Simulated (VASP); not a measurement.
Calculation: r2SCAN meta-GGA, VASP's PBE PAW potentials (set 64) (plane waves; VASP).

Gaps are without spin-orbit coupling.

```json
{
  "volume_per_atom": "27.83 Å³/atom",
  "band gap (over mesh and band path)": "2.62 eV",
  "smallest direct gap (over mesh and band path)": "2.72 eV"
}
```

Task: Which relaxed crystal gives these values?
A. PbBrF, P4/nmm (129)
B. BaAlGeH, P3m1 (156)
C. MnBr2, P-3m1 (164)
D. Li2S, Fm-3m (225)

Result: C, MnBr2, P-3m1 (164), computed in ferromagnetic order (the real crystal is antiferromagnetic at low temperature)
